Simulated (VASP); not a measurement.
# Cs2AgCl4 (I4/mmm) in VASP: single point with LDA

Aim: the single point of Cs2AgCl4 with LDA.

All numbers are computed with VASP 6.6.1; they aren't measurements. Logs are shortened: lines on timing, memory, paths and dates and some standing lists are left out, and cuts for length are marked.

## (1) The cell of the first run

The structure is tetragonal, space group I4/mmm (No. 139). Conventional cell: a = 4.950 Å, b = 4.950 Å, c = 16.589 Å, α = 90.00°, β = 90.00°, γ = 90.00°. Within 4.4 Å of Cs (site symmetry 4mm) lie 9 Cl at 3.34 to 3.51 Å and 4 Ag at 4.23 Å. Ag (site symmetry 4/mmm) has 6 Cl at 2.47 to 2.57 Å within 3.3 Å. Within 3.3 Å of Cl (site symmetry mmm) lie 2 Ag at 2.47 Å. Within 3.6 Å of Cl (site symmetry 4mm) lie 1 Ag at 2.57 Å and 5 Cs at 3.34 to 3.51 Å and 4 Cl at 3.57 Å.

## (2) Single point, LDA

Input file INCAR:

```
SYSTEM = Cs2AgCl4
PREC     = Accurate       ! precision mode
ENCUT    = 520            ! plane-wave cutoff, eV
EDIFF    = 1E-7           ! SCF threshold, eV
ISMEAR   = 0              ! smearing method
SIGMA    = 0.08           ! smearing width, eV
LREAL    = .FALSE.        ! projectors in reciprocal space
LASPH    = .TRUE.         ! aspherical terms in the spheres
NELM     = 100            ! most SCF steps
ALGO     = Normal         ! electronic algorithm
ISIF     = 2              ! what is computed and relaxed
LWAVE    = .FALSE.        ! write WAVECAR
LCHARG   = .FALSE.        ! write CHGCAR
GGA      = CA             ! functional
NBANDS   = 38             ! bands
```

Input file KPOINTS:

```
Automatic mesh
0
G
  8 8 8
  0 0 0
```

Input file POSCAR:

```
Cs2AgCl4
1.0
    2.4748416200     -2.4748416200      8.2946560500
   -2.4748416200      2.4748416200      8.2946560500
   -2.4748416200     -2.4748416200     -8.2946560500
Cs Ag Cl
2 1 4
Direct
    0.3564116500      0.3564116500      0.0000000000
    0.6435883500      0.6435883500      0.0000000000
    0.0000000000      0.0000000000      0.0000000000
    0.0000000000      0.5000000000      0.5000000000
    0.5000000000      0.0000000000      0.5000000000
    0.1549973047      0.1549973047      0.0000000000
    0.8450026953      0.8450026953      0.0000000000
```

Potentials or basis: VASP PAW LDA potentials, release 64 (Cs_sv, Ag, Cl).

Run with:

```
cat potpaw_LDA.64/Cs_sv/POTCAR potpaw_LDA.64/Ag/POTCAR potpaw_LDA.64/Cl/POTCAR > POTCAR
mpirun -np 1 vasp_std > vasp.out
```

OUTCAR:

```text
SYSTEM = Cs2AgCl4
   PREC = Accurate
   ENCUT = 520
   EDIFF = 1E-7
   ISMEAR = 0
   LREAL = .FALSE.
   LASPH = .TRUE.
   NELM = 100
   ISIF = 2
   GGA = CA

 ion  position               nearest neighbor table
   1  0.356  0.356  0.000-
   2  0.644  0.644  0.000-
   3  0.000  0.000  0.000-   4 2.47   5 2.47   4 2.47   5 2.47   6 2.57   7 2.57
   4  0.000  0.500  0.500-   3 2.47   3 2.47
   5  0.500  0.000  0.500-   3 2.47   3 2.47
   6  0.155  0.155  0.000-   3 2.57
   7  0.845  0.845  0.000-   3 2.57

  LATTYP: Found a body centered tetragonal cell.
 ALAT       =     4.9496832400
 C/A-ratio  =     3.3515906565

  Lattice vectors:

 A1 = (   2.4748416200,  -2.4748416200,   8.2946560500)
 A2 = (  -2.4748416200,   2.4748416200,   8.2946560500)
 A3 = (  -2.4748416200,  -2.4748416200,  -8.2946560500)

Analysis of symmetry for initial positions (statically):
=====================================================================
 Subroutine PRICEL returns:
 Original cell was already a primitive cell.

 Routine SETGRP: Setting up the symmetry group for a
 body centered tetragonal supercell.

 Subroutine GETGRP returns: Found 16 space group operations
 (whereof 16 operations were pure point group operations)
 out of a pool of 16 trial point group operations.

The static configuration has the point symmetry D_4h.

Analysis of symmetry for dynamics (positions and initial velocities):
=====================================================================
 Subroutine PRICEL returns:
 Original cell was already a primitive cell.

 Routine SETGRP: Setting up the symmetry group for a
 body centered tetragonal supercell.

 Subroutine GETGRP returns: Found 16 space group operations
 (whereof 16 operations were pure point group operations)
 out of a pool of 16 trial point group operations.

The dynamic configuration has the point symmetry D_4h.

 Subroutine INISYM returns: Found 16 space group operations
 (whereof 16 operations are pure point group operations),
 and found     1 'primitive' translations

----------------------------------------------------------------------------------------

                                     Primitive cell

  volume of cell :     203.2138

  direct lattice vectors                    reciprocal lattice vectors
     2.474841620 -2.474841620  8.294656050     0.000000000 -0.202033131  0.060279775
    -2.474841620  2.474841620  8.294656050    -0.202033131  0.000000000  0.060279775
    -2.474841620 -2.474841620 -8.294656050    -0.202033131 -0.202033131  0.000000000

  length of vectors
     9.002832947  9.002832947  9.002832947     0.210834146  0.210834146  0.285717993

  position of ions in fractional coordinates (direct lattice)
     0.356411650  0.356411650  0.000000000
     0.643588350  0.643588350  0.000000000
     0.000000000  0.000000000  0.000000000
     0.000000000  0.500000000  0.500000000
     0.500000000  0.000000000  0.500000000
     0.154997305  0.154997305  0.000000000
     0.845002695  0.845002695  0.000000000

  ion indices of the primitive-cell ions
   primitive index   ion index
                 1           1
                 2           2
                 3           3
                 4           4
                 5           5
                 6           6
                 7           7

----------------------------------------------------------------------------------------

 KPOINTS: Automatic mesh

Automatic generation of k-mesh.
 Grid dimensions read from file:
 generate k-points for:    8    8    8

 Generating k-lattice:

  Cartesian coordinates                     Fractional coordinates (reciprocal lattice)
     0.000000000 -0.025254141  0.007534972     0.125000000  0.000000000  0.000000000
    -0.025254141  0.000000000  0.007534972     0.000000000  0.125000000  0.000000000
    -0.025254141 -0.025254141  0.000000000     0.000000000  0.000000000  0.125000000

  Length of vectors
     0.026354268  0.026354268  0.035714749

  Shift w.r.t. Gamma in fractional coordinates (k-lattice)
     0.000000000  0.000000000  0.000000000

 Subroutine IBZKPT returns following result:
 ===========================================

 Found     59 irreducible k-points:

 Following reciprocal coordinates:
            Coordinates               Weight
  0.000000  0.000000  0.000000      1.000000
  0.125000  0.000000  0.000000      8.000000
  0.250000  0.000000  0.000000      8.000000
  0.375000  0.000000 -0.000000      8.000000
  0.500000  0.000000  0.000000      4.000000
  0.125000  0.125000  0.000000      8.000000
[... 16 lines left out ...]
  0.250000  0.125000  0.125000     16.000000
  0.375000  0.125000  0.125000      8.000000
 [... further k-points ...]
   k-points           NKPTS =     59   k-points in BZ     NKDIM =     59   number of bands    NBANDS=     38
   number of dos      NEDOS =    301   number of ions     NIONS =      7
   total plane-waves  NPLWV = 343000
   dimension x,y,z NGX =    70 NGY =   70 NGZ =   70
   dimension x,y,z NGXF=   140 NGYF=  140 NGZF=  140
   ions per type =               2   1   4
   NGX,Y,Z   is equivalent  to a cutoff of  12.93, 12.93, 12.93 a.u.
   NGXF,Y,Z  is equivalent  to a cutoff of  25.85, 25.85, 25.85 a.u.
 SYSTEM =  Cs2AgCl4
   PREC   = accura    normal or accurate (medium, high low for compatibility)
   ISTART =      0    job   : 0-new  1-cont  2-samecut
   ICHARG =      2    charge: 1-file 2-atom 10-const
   ISPIN  =      1    spin polarized calculation?
   LNONCOLLINEAR =      F non collinear calculations
   LSORBIT =      F    spin-orbit coupling
   LASPH  =      T    aspherical Exc in radial PAW
   ENCUT  =  520.0 eV  38.22 Ry    6.18 a.u.  16.74 16.74 16.74*2*pi/ulx,y,z
   NELM   =    100;   NELMIN=  2; NELMDL= -5     # of ELM steps
   EDIFF  = 0.1E-06   stopping-criterion for ELM
   LREAL  =      F    real-space projection
   EDIFFG = 0.1E-05   stopping-criterion for IOM
   NSW    =      0    number of steps for IOM
   IBRION =     -1    ionic relax: 0-MD 1-quasi-New 2-CG
   NFREE  =      0    steps in history (QN), initial steepest desc. (CG)
   ISIF   =      2    stress and relaxation
   ISYM   =      2    0-nonsym 1-usesym 2-fastsym
   POTIM  = 0.5000    time-step for ionic-motion
   TEBEG  =    0.0;   TEEND  =   0.0 temperature during run
   PSTRESS=    0.0 pullay stress
   NELECT =      57.0000    total number of electrons
   NUPDOWN=      -1.0000    fix difference up-down
   EMIN   =  10.00;   EMAX   =-10.00  energy-range for DOS
   EFERMI =   0.00;   METHOD = LEGACY
   ISMEAR =     0;   SIGMA  =   0.08  broadening in eV -4-tet -1-fermi 0-gaus
   EFERMI_NEDOS =   21; number of points for ismear=-14 and -15
   IALGO  =     38    algorithm
   IMIX   =      4    mixing-type and parameters
     AMIX     =   0.40;   BMIX     =  1.00
     AMIX_MAG =   1.60;   BMIX_MAG =  1.00
  volume/ion in A,a.u.               =      29.03       195.91
  Fermi-wavevector in a.u.,A,eV,Ry     =   1.071640  2.025105 15.625084  1.148411
  Thomas-Fermi vector in A             =   2.207386
   LORBIT       =      0    0 simple, 1 ext, 2 COOP (PROOUT), +10 PAW based schemes
   GGA     = CA    functional components
   LHFCALC =     F    Hartree Fock is set to
   AEXX    =    0.0000 exact exchange contribution
   IVDW    =     0    specifies the selected vdW correction
   LEPSILON=     F    determine dielectric tensor
   LRPA    =     F    only Hartree local field effects (RPA)
 non-spin polarized calculation
 Gauss-broadening in eV      SIGMA  =   0.08
  energy-cutoff  :      520.00
  volume of cell :      203.21
 maximum number of plane-waves:      5494
 NGX is ok and might be reduce to    70
   NGX = 33   NGY = 33   NGZ = 33

 number of electron      57.0000000 magnetization

 Free energy of the ion-electron system (eV)
  ---------------------------------------------------
  ext. energy  EPLUGINS =         0.00000000
  ---------------------------------------------------
  free energy    TOTEN  =       -24.52098326 eV

  energy without entropy =      -24.50900266  energy(sigma->0) =      -24.51499296

 E-fermi :   1.3305     XC(G=0):  -9.0165

 val. band max:        1.3273462027   @ k =   0.3750   0.1250   0.0000
 cond. band min:       1.3383334618   @ k =  -0.1250   0.5000   0.1250
 fundamental gap:      0.0109872591
 Fermi energy:         1.3305245179

 k-point     1 :       0.0000    0.0000    0.0000
  band No.  band energies     occupation
      1     -18.4794      2.00000
      2     -18.4347      2.00000
      3     -13.4490      2.00000
      4     -12.8581      2.00000
      5     -12.2587      2.00000
      6     -12.2401      2.00000
[... 30 lines left out ...]
     37       7.7384      0.00000
     38       7.8640      0.00000

 k-point     2 :       0.1250    0.0000    0.0000
  band No.  band energies     occupation
      1     -18.4751      2.00000
      2     -18.4339      2.00000
      3     -13.4210      2.00000
      4     -12.8689      2.00000
      5     -12.2634      2.00000
      6     -12.2450      2.00000
[... 30 lines left out ...]
     37       7.9954      0.00000
     38       8.0577      0.00000

 k-point     3 :       0.2500    0.0000    0.0000
  band No.  band energies     occupation
      1     -18.4642      2.00000
      2     -18.4323      2.00000
      3     -13.3467      2.00000
      4     -12.9019      2.00000
      5     -12.2734      2.00000
      6     -12.2570      2.00000
[... 30 lines left out ...]
     37       8.5278      0.00000
     38       8.5774      0.00000

 k-point     4 :       0.3750    0.0000   -0.0000
  band No.  band energies     occupation
      1     -18.4520      2.00000
      2     -18.4318      2.00000
      3     -13.2553      2.00000
      4     -12.9523      2.00000
      5     -12.2811      2.00000
      6     -12.2693      2.00000
[... 30 lines left out ...]
     37       8.8983      0.00000
     38       9.1832      0.00000
[... 703 lines left out ...]
      4     -12.9258      2.00000
      5     -12.2844      2.00000
      6     -12.2575      2.00000
[... 30 lines left out ...]
     37       8.5362      0.00000
     38       8.6035      0.00000

 k-point    23 :       0.2500    0.1250    0.1250
  band No.  band energies     occupation
      1     -18.4432      2.00000
      2     -18.4270      2.00000
      3     -13.1562      2.00000
      4     -12.9595      2.00000
      5     -12.2899      2.00000
      6     -12.2579      2.00000
[... 30 lines left out ...]
     37       8.8200      0.00000
     38       9.0112      0.00000

 k-point    24 :       0.3750    0.1250    0.1250
  band No.  band energies     occupation
      1     -18.4385      2.00000
      2     -18.4271      2.00000
      3     -13.1043      2.00000
      4     -12.9882      2.00000
      5     -12.2919      2.00000
      6     -12.2582      2.00000
[... 30 lines left out ...]
     37       8.8665      0.00000
     38       9.3257      0.00000

 [... further k-points ...]
[... 5 lines left out ...]
  --------------------------------------------------------------------------------------
  -------------------------------------------------------------------------------------
  Total        0.2207815      0.2207815     -0.3304649      0.0000000      0.0000000      0.0000000
  in kB        1.7406845      1.7406845     -2.6054499      0.0000000      0.0000000      0.0000000
  external PRESSURE =       0.2919730 kB  Pullay stress =       0.0000000 kB

 VOLUME and BASIS-vectors are now :
 -----------------------------------------------------------------------------
  energy-cutoff  :      520.00
  volume of cell :      203.21
      direct lattice vectors                 reciprocal lattice vectors
     2.474841620 -2.474841620  8.294656050     0.000000000 -0.202033131  0.060279775
    -2.474841620  2.474841620  8.294656050    -0.202033131  0.000000000  0.060279775
    -2.474841620 -2.474841620 -8.294656050    -0.202033131 -0.202033131  0.000000000

 POSITION                                       TOTAL-FORCE (eV/Angst)
 -----------------------------------------------------------------------------------
      0.00000      0.00000      5.91262         0.000000      0.000000      0.014600
      0.00000      0.00000     10.67669         0.000000      0.000000     -0.014600
      0.00000      0.00000      0.00000        -0.000000     -0.000000      0.000000
     -2.47484      0.00000      0.00000        -0.000000     -0.000000      0.000000
      0.00000     -2.47484      0.00000        -0.000000     -0.000000      0.000000
      0.00000      0.00000      2.57130        -0.000000     -0.000000     -0.055516
      0.00000      0.00000     14.01801         0.000000      0.000000      0.055516
 -----------------------------------------------------------------------------------
    total drift:                                0.000000      0.000000     -0.000000

  FREE ENERGIE OF THE ION-ELECTRON SYSTEM (eV)
  ---------------------------------------------------
  free  energy   TOTEN  =       -24.5209832645 eV

  energy  without entropy=      -24.5090026555  energy(sigma->0) =      -24.51499296
```

Wall time 22 min (1 thread of Intel Xeon Platinum 8259CL at 2.50GHz (Skylake/Cascade Lake), shared host); peak memory 0.75 GiB.

What came out:

- Free energy: -24.5210 eV
- Pressure: 0.0 GPa
- Largest force: 0.056 eV/Å
- Band gap on the k mesh: zero (an odd number of electrons rules out a gap without spin polarisation)

Forces on the atoms (eV/Å):
```
Cs   0.000  0.000  0.015
Cs   0.000  0.000 -0.015
Ag   0.000  0.000  0.000
Cl   0.000  0.000  0.000
Cl   0.000  0.000  0.000
Cl   0.000  0.000 -0.056
Cl   0.000  0.000  0.056
```

Caveat: spin-orbit coupling is left out, which moves the levels of the heavy elements; an odd number of electrons without spin polarisation forces a metal; a magnetic or distorted state may lie lower.
